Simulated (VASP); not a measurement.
Calculation: r2SCAN meta-GGA, VASP's PBE PAW potentials (set 64) (plane waves; VASP).

VASP ran on this input.

### POSCAR
```
Ni3Al
1.0
  7.0468602228   0.0000000000   0.0000000000
  0.0000000000   3.5234301114   0.0000000000
  0.0000000000   0.0000000000   3.5234301114
Al Ni
2 6
Cartesian
  0.0000000000   0.0000000000   0.0000000000
  3.5234301114   0.0000000000   0.0000000000
  0.0000000000   1.7617150557   1.7617150557
  3.5234301114   1.7617150557   1.7617150557
  1.7617150557   0.0000000000   1.7617150557
  5.2851451671   0.0000000000   1.7617150557
  1.7617150557   1.7617150557   0.0000000000
  5.2851451671   1.7617150557   0.0000000000
```

### INCAR
```
SYSTEM = Ni3Al
PREC = Accurate
ENCUT = 400
EDIFF = 1E-6
NELM = 100
ALGO = Normal
LREAL = .FALSE.
LASPH = .TRUE.
ISMEAR = 0
SIGMA = 0.05
METAGGA = R2SCAN
LMIXTAU = .TRUE.
LMAXMIX = 4
ISPIN = 2
MAGMOM = 0.0 0.0 0.0 0.0 0.0 0.0 0.0 0.0
LORBIT = 11
LWAVE = .FALSE.
LCHARG = .FALSE.
ISIF = 2
```

File KPOINTS:
```
K-points
0
Gamma
  5 10 10
```

POTCAR, in this order: Al Ni (PBE.64 set). Program: vasp_std.

The resulting files:

OSZICAR:
```
       N       E                     dE             d eps       ncg     rms          rms(c)
DAV:   1     0.381341490047E+03    0.38134E+03   -0.25163E+04  9828   0.191E+03
DAV:   2    -0.679986235673E+02   -0.44934E+03   -0.43606E+03  9828   0.404E+02
DAV:   3    -0.103905201127E+03   -0.35907E+02   -0.33490E+02 10612   0.149E+02
DAV:   4    -0.104874550698E+03   -0.96935E+00   -0.95783E+00 10857   0.252E+01
DAV:   5    -0.104902589566E+03   -0.28039E-01   -0.28024E-01 12811   0.343E+00    0.288E+01
DAV:   6    -0.100993649246E+03    0.39089E+01   -0.17284E+02 10272   0.158E+02    0.303E+01
DAV:   7    -0.887574613440E+02    0.12236E+02   -0.42823E+01 10813   0.771E+01    0.368E+00
DAV:   8    -0.884256666577E+02    0.33179E+00   -0.17407E+00 10657   0.102E+01    0.245E+00
DAV:   9    -0.884648721548E+02   -0.39205E-01   -0.18697E-01 11122   0.509E+00    0.142E+00
DAV:  10    -0.884595899323E+02    0.52822E-02   -0.35931E-02 12164   0.452E+00    0.116E+00
DAV:  11    -0.884446346521E+02    0.14955E-01   -0.11884E-02 14048   0.205E+00    0.721E-01
DAV:  12    -0.884390487411E+02    0.55859E-02   -0.25309E-02 10534   0.113E+00    0.396E-01
DAV:  13    -0.884592010874E+02   -0.20152E-01   -0.97200E-03 11497   0.829E-01    0.576E-02
DAV:  14    -0.884592571941E+02   -0.56107E-04   -0.30473E-04 10646   0.141E-01    0.530E-02
DAV:  15    -0.884594169718E+02   -0.15978E-03   -0.17188E-05 11822   0.295E-02    0.514E-02
DAV:  16    -0.884597281590E+02   -0.31119E-03   -0.19222E-04 11710   0.113E-01    0.367E-02
DAV:  17    -0.884598085840E+02   -0.80425E-04   -0.22950E-05 10668   0.511E-02    0.253E-02
DAV:  18    -0.884598435114E+02   -0.34927E-04   -0.98708E-06 10801   0.308E-02    0.118E-02
DAV:  19    -0.884598797506E+02   -0.36239E-04   -0.11340E-05 10513   0.248E-02    0.500E-03
DAV:  20    -0.884598811248E+02   -0.13743E-05   -0.22750E-06  8221   0.109E-02    0.283E-03
DAV:  21    -0.884598813604E+02   -0.23560E-06   -0.26453E-07  5607   0.394E-03
   1 F= -.88459881E+02 E0= -.88453557E+02  d E =-.126480E-01  mag=    -0.0000
```

OUTCAR:
```
------------------------ aborting loop because EDIFF is reached ----------------------------------------
  FORCE on cell =-STRESS in cart. coord.  units (eV):
  Direction    XX          YY          ZZ          XY          YZ          ZX
  --------------------------------------------------------------------------------------
  Total       -0.3251178     -0.3248570     -0.3248570      0.0000000      0.0000000     -0.0000000
  in kB       -5.9542120     -5.9494361     -5.9494361      0.0000000      0.0000000     -0.0000000
  external PRESSURE =      -5.9510281 kB  Pullay stress =       0.0000000 kB
  volume of cell :       87.48
      direct lattice vectors                 reciprocal lattice vectors
     7.046860223  0.000000000  0.000000000     0.141907171  0.000000000  0.000000000
     0.000000000  3.523430111  0.000000000     0.000000000  0.283814342  0.000000000
     0.000000000  0.000000000  3.523430111     0.000000000  0.000000000  0.283814342
 POSITION                                       TOTAL-FORCE (eV/Angst)
 -----------------------------------------------------------------------------------
      0.00000      0.00000      0.00000        -0.000000      0.000000     -0.000000
      3.52343      0.00000      0.00000        -0.000000     -0.000000     -0.000000
      0.00000      1.76172      1.76172         0.000000      0.000000     -0.000000
      3.52343      1.76172      1.76172         0.000000      0.000000     -0.000000
      1.76172      0.00000      1.76172        -0.000000     -0.000000     -0.000000
      5.28515      0.00000      1.76172         0.000000     -0.000000     -0.000000
      1.76172      1.76172      0.00000         0.000000      0.000000      0.000000
      5.28515      1.76172      0.00000        -0.000000      0.000000      0.000000
 -----------------------------------------------------------------------------------
    total drift:                                0.000000     -0.000000     -0.000000
  FREE ENERGIE OF THE ION-ELECTRON SYSTEM (eV)
  ---------------------------------------------------
  free  energy   TOTEN  =       -88.4598813604 eV

  energy  without entropy=      -88.4472334079  energy(sigma->0) =      -88.45355738

 total charge

# of ion       s       p       d       tot
------------------------------------------
    1        0.411   0.417   0.000   0.827
    2        0.411   0.417   0.000   0.827
    3        0.521   0.567   8.399   9.487
    4        0.521   0.567   8.399   9.487
    5        0.521   0.567   8.399   9.487
    6        0.521   0.567   8.399   9.487
    7        0.521   0.567   8.399   9.487
    8        0.521   0.567   8.399   9.487
--------------------------------------------------
tot          3.946   4.236  50.396  58.578

 magnetization (x)

# of ion       s       p       d       tot
------------------------------------------
    1        0.000  -0.000   0.000  -0.000
    2        0.000  -0.000   0.000  -0.000
    3        0.000   0.000   0.000   0.000
    4        0.000   0.000   0.000   0.000
    5        0.000   0.000   0.000   0.000
    6        0.000   0.000   0.000   0.000
    7        0.000   0.000   0.000   0.000
    8        0.000   0.000   0.000   0.000
--------------------------------------------------
tot          0.000  -0.000   0.000   0.000
```
(Selected blocks of OUTCAR.)

The compound is Ni3Al in the L1_2 structure. It was relaxed first, though a pressure of about -6 kB remains in this run. The cell is doubled along a. All moments start at zero, which keeps the run on the non-magnetic solution. The zero moments therefore don't show that the ground state is non-magnetic: Ni3Al is a weak ferromagnet in experiment.
